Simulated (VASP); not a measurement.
Output of a VASP run:

OUTCAR:
```
 ion  position               nearest neighbor table
   1  0.000  0.000  0.000-   2 2.57   3 2.57   3 2.57   2 2.57   3 2.57   2 2.57
   2  0.333  0.667  0.250-   1 2.57   1 2.57   1 2.57
   3  0.667  0.333  0.750-   1 2.57   1 2.57   1 2.57
  LATTYP: Found a hexagonal cell.
 ALAT       =     3.6445200826
 C/A-ratio  =     1.6115702114
 Subroutine PRICEL returns:
 Original cell was already a primitive cell.
 Subroutine GETGRP returns: Found 12 space group operations
The static configuration has the point symmetry D_3d.
The dynamic configuration has the point symmetry D_3d.
 Subroutine INISYM returns: Found 12 space group operations
 Subroutine IBZKPT returns following result:
 Found     40 irreducible k-points:

 Following reciprocal coordinates:
            Coordinates               Weight
  0.000000  0.000000  0.000000      1.000000
  0.125000 -0.000000  0.000000      6.000000
  0.250000 -0.000000  0.000000      6.000000
  0.375000 -0.000000  0.000000      6.000000
  0.500000 -0.000000  0.000000      3.000000
  0.125000  0.125000  0.000000      6.000000
  0.250000  0.125000  0.000000     12.000000
  0.375000  0.125000  0.000000     12.000000
  0.250000  0.250000  0.000000      6.000000
  0.375000  0.250000  0.000000      6.000000
  0.000000  0.000000  0.200000      2.000000
  0.125000 -0.000000  0.200000      6.000000
 -0.000000  0.125000  0.200000      6.000000
  0.250000 -0.000000  0.200000      6.000000
 -0.000000  0.250000  0.200000      6.000000
  0.375000 -0.000000  0.200000      6.000000
 -0.000000  0.375000  0.200000      6.000000
  0.500000 -0.000000  0.200000      6.000000
  0.125000  0.125000  0.200000     12.000000
  0.250000  0.125000  0.200000     12.000000
 -0.125000  0.375000  0.200000     12.000000
  0.375000  0.125000  0.200000     12.000000
 -0.125000  0.500000  0.200000     12.000000
  0.250000  0.250000  0.200000     12.000000
  0.375000  0.250000  0.200000     12.000000
  0.000000  0.000000  0.400000      2.000000
  0.125000 -0.000000  0.400000      6.000000
 -0.000000  0.125000  0.400000      6.000000
  0.250000 -0.000000  0.400000      6.000000
 -0.000000  0.250000  0.400000      6.000000
  0.375000 -0.000000  0.400000      6.000000
 -0.000000  0.375000  0.400000      6.000000
  0.500000 -0.000000  0.400000      6.000000
  0.125000  0.125000  0.400000     12.000000
  0.250000  0.125000  0.400000     12.000000
 -0.125000  0.375000  0.400000     12.000000
  0.375000  0.125000  0.400000     12.000000
 -0.125000  0.500000  0.400000     12.000000
  0.250000  0.250000  0.400000     12.000000
  0.375000  0.250000  0.400000     12.000000
   k-points           NKPTS =     40   k-points in BZ     NKDIM =     40   number of bands    NBANDS=     15
   number of dos      NEDOS =    301   number of ions     NIONS =      3
   total plane-waves  NPLWV =  20736
   dimension x,y,z NGX =    24 NGY =   24 NGZ =   36
   dimension x,y,z NGXF=    48 NGYF=   48 NGZF=   72
   ions per type =               1   2
   PREC   = accura    normal or accurate (medium, high low for compatibility)
   ISTART =      0    job   : 0-new  1-cont  2-samecut
   ICHARG =      2    charge: 1-file 2-atom 10-const
   ISPIN  =      1    spin polarized calculation?
   LNONCOLLINEAR =      F non collinear calculations
   LSORBIT =      F    spin-orbit coupling
   INIWAV =      1    electr: 0-lowe 1-rand  2-diag
   ENCUT  =  300.0 eV  22.05 Ry    4.70 a.u.   5.15  5.15  8.29*2*pi/ulx,y,z
   NELM   =    100;   NELMIN=  2; NELMDL= -5     # of ELM steps
   EDIFF  = 0.1E-05   stopping-criterion for ELM
   LREAL  =      F    real-space projection
   NLSPLINE    = F    spline interpolate recip. space projectors
   LMAXMIX     =    6 max onsite mixed and CHGCAR
   VOSKOWN=      0    Vosko Wilk Nusair interpolation
   EDIFFG = -.1E-01   stopping-criterion for IOM
   NSW    =     50    number of steps for IOM
...
```

**OSZICAR**
```
...
  17 F= -.22897355E+02 E0= -.22897355E+02  d E =-.312224E-04
       N       E                     dE             d eps       ncg     rms          rms(c)
DAV:   1    -0.228973664672E+02   -0.12050E-04   -0.52457E-04  1270   0.152E-01    0.386E-02
DAV:   2    -0.228973573511E+02    0.91161E-05   -0.26739E-05  1291   0.374E-02    0.133E-02
DAV:   3    -0.228973546272E+02    0.27239E-05   -0.41951E-06  1431   0.136E-02    0.628E-03
DAV:   4    -0.228973541869E+02    0.44023E-06   -0.15337E-06   971   0.866E-03
  18 F= -.22897354E+02 E0= -.22897354E+02  d E =-.301901E-04
       N       E                     dE             d eps       ncg     rms          rms(c)
DAV:   1    -0.228974260308E+02   -0.71404E-04   -0.35049E-03  1200   0.374E-01    0.513E-02
DAV:   2    -0.228973923864E+02    0.33644E-04   -0.17420E-04  1263   0.930E-02    0.345E-02
DAV:   3    -0.228973849096E+02    0.74768E-05   -0.15826E-05  1564   0.237E-02    0.168E-02
DAV:   4    -0.228973823870E+02    0.25226E-05   -0.45899E-06  1417   0.124E-02    0.722E-03
DAV:   5    -0.228973821984E+02    0.18858E-06   -0.12625E-06   845   0.727E-03
  19 F= -.22897382E+02 E0= -.22897382E+02  d E =-.280114E-04
       N       E                     dE             d eps       ncg     rms          rms(c)
DAV:   1    -0.228978330217E+02   -0.45063E-03   -0.31615E-02  1200   0.112E+00    0.151E-01
DAV:   2    -0.228975352189E+02    0.29780E-03   -0.15679E-03  1249   0.279E-01    0.107E-01
DAV:   3    -0.228974697063E+02    0.65513E-04   -0.13977E-04  1557   0.703E-02    0.525E-02
DAV:   4    -0.228974465238E+02    0.23182E-04   -0.41733E-05  1529   0.374E-02    0.215E-02
DAV:   5    -0.228974433854E+02    0.31384E-05   -0.12073E-05  1543   0.215E-02    0.133E-02
DAV:   6    -0.228974446652E+02   -0.12798E-05   -0.12584E-06   859   0.858E-03    0.466E-03
DAV:   7    -0.228974447857E+02   -0.12050E-06   -0.23080E-07   642   0.350E-03
  20 F= -.22897445E+02 E0= -.22897445E+02  d E =-.905988E-04
       N       E                     dE             d eps       ncg     rms          rms(c)
DAV:   1    -0.228990368437E+02   -0.15922E-02   -0.12705E-01  1200   0.225E+00    0.300E-01
DAV:   2    -0.228978363818E+02    0.12005E-02   -0.63133E-03  1249   0.560E-01    0.216E-01
DAV:   3    -0.228975742807E+02    0.26210E-03   -0.56758E-04  1557   0.141E-01    0.105E-01
DAV:   4    -0.228974824256E+02    0.91855E-04   -0.16583E-04  1536   0.747E-02    0.430E-02
DAV:   5    -0.228974686384E+02    0.13787E-04   -0.46657E-05  1543   0.423E-02    0.267E-02
DAV:   6    -0.228974719276E+02   -0.32892E-05   -0.58186E-06  1593   0.172E-02    0.110E-02
DAV:   7    -0.228974721762E+02   -0.24855E-06   -0.61300E-07   726   0.484E-03
  21 F= -.22897472E+02 E0= -.22897472E+02  d E =-.117989E-03
       N       E                     dE             d eps       ncg     rms          rms(c)
DAV:   1    -0.228976159149E+02   -0.14399E-03   -0.11183E-02  1200   0.668E-01    0.903E-02
DAV:   2    -0.228975114120E+02    0.10450E-03   -0.55656E-04  1256   0.166E-01    0.659E-02
DAV:   3    -0.228974885622E+02    0.22850E-04   -0.48924E-05  1557   0.418E-02    0.321E-02
DAV:   4    -0.228974799372E+02    0.86250E-05   -0.15137E-05  1529   0.225E-02    0.128E-02
DAV:   5    -0.228974781173E+02    0.18199E-05   -0.42956E-06  1498   0.128E-02    0.770E-03
DAV:   6    -0.228974776821E+02    0.43520E-06   -0.42954E-07   642   0.507E-03
  22 F= -.22897478E+02 E0= -.22897478E+02  d E =-.123495E-03
```

OUTCAR:
```
------------------------ aborting loop because EDIFF is reached ----------------------------------------
  FORCE on cell =-STRESS in cart. coord.  units (eV):
  Direction    XX          YY          ZZ          XY          YZ          ZX
  --------------------------------------------------------------------------------------
  Total        0.0216186      0.0216186      0.0259611      0.0000000      0.0000000      0.0000000
  in kB        0.4872317      0.4872318      0.5851008      0.0000000      0.0000000      0.0000000
  external PRESSURE =       0.5198548 kB  Pullay stress =       0.0000000 kB
  volume of cell :       71.09
      direct lattice vectors                 reciprocal lattice vectors
     1.819512801 -3.151488712  0.000000000     0.274798836 -0.158655177  0.000000000
     1.819512801  3.151488712 -0.000000000     0.274798836  0.158655177 -0.000000000
     0.000000000  0.000000000  6.198714908    -0.000000000  0.000000000  0.161323761
  FREE ENERGIE OF THE ION-ELECTRON SYSTEM (eV)
  ---------------------------------------------------
  free  energy   TOTEN  =       -22.8974776821 eV

  energy  without entropy=      -22.8974776821  energy(sigma->0) =      -22.89747768

 reached required accuracy - stopping structural energy minimisation
```
(Selected blocks of OUTCAR.)

**POSCAR**
```
HfS2
1
    1.8222600000    -3.1562470000     0.0000000000
    1.8222600000     3.1562470000     0.0000000000
    0.0000000000     0.0000000000     5.8734000000
Hf S
1 2
Direct
  0.0000000000   0.0000000000   0.0000000000
  0.3333330000   0.6666670000   0.2500000000
  0.6666670000   0.3333330000   0.7500000000
```

Question: Reconstruct the remaining input files.

Answer: One answer among several that fit: the input of the run itself, PBE GGA, plane waves, VASP's PBE PAW potentials (set 64).

### KPOINTS
```
K-points
0
gamma
  8 8 5
```

INCAR:
```
ISIF = 3   # ions, shape and volume
LCHARG = .FALSE.
LASPH = .TRUE.
EDIFFG = -0.01   # ionic stop
ENCUT = 300
IBRION = 2   # conjugate gradients
ISMEAR = -1
GGA = PE
LREAL = .FALSE.
EDIFF = 1E-6
LWAVE = .FALSE.
SYSTEM = HfS2
ALGO = Normal   # blocked Davidson
SIGMA = 0.01   # width (eV)
NSW = 50   # most ionic steps
LMAXMIX = 6
NELM = 100   # most electronic steps
PREC = Accurate
```

POTCAR, in this order: Hf_pv S (PBE.64 set). Program: vasp_std.

At this cut-off the stress carries a Pulay error, which pulls relaxed volumes low. Energy and stress use the plane-wave basis of the starting cell.

The structure is a typed HfS2 crystal (P-3m1). This run relaxes it. Symmetry was kept, so distortions that lower it aren't found. The run is one of a series of settings (EDIFFG = -0.01, IBRION = 2, ISIF = 3, NSW = 50 against the base run), some of them coarse on purpose.
